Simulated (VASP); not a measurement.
Data:

```
PbF2
1.0
    4.18561     0.00000     0.00000
   -2.09280     3.62484     0.00000
    0.00000     0.00000    25.20043
F Pb
6 3
Direct
  0.66667   0.33333   0.33048
  0.33333   0.66667   0.46610
  0.00000   0.00000   0.39829
  0.00000   0.00000   0.60171
  0.66667   0.33333   0.53390
  0.33333   0.66667   0.66952
  0.33333   0.66667   0.36439
  0.00000   0.00000   0.50000
  0.66667   0.33333   0.63561
```

These are r2SCAN meta-GGA, VASP's PBE PAW potentials (set 64) (plane waves; VASP) values and carry that method's errors. Run with PREC = Normal, EDIFF = 1E-5, 450 eV cut-off, 6×6×1 Γ-centred mesh, Gaussian smearing of 0.050 eV, potentials F Pb_d.

### Question
The ions are relaxed. Which structure does the run end with?

### Answer

```
PbF2
1.0
    4.18561     0.00000     0.00000
   -2.09280     3.62484     0.00000
    0.00000     0.00000    25.20043
F Pb
6 3
Direct
  0.66667   0.33333   0.33971
  0.33333   0.66667   0.46363
  0.00000   0.00000   0.40128
  0.00000   0.00000   0.59872
  0.66667   0.33333   0.53637
  0.33333   0.66667   0.66029
  0.33333   0.66667   0.36562
  0.00000   0.00000   0.50000
  0.66667   0.33333   0.63438
```

### Question
How much energy does the relaxation gain?

### Answer
The energy (σ→0) changes by -25.3 meV/atom, in 15 ionic steps.

The cell is a thin slab with vacuum, built from PbF2 (fluorite, the β form): (111) face.
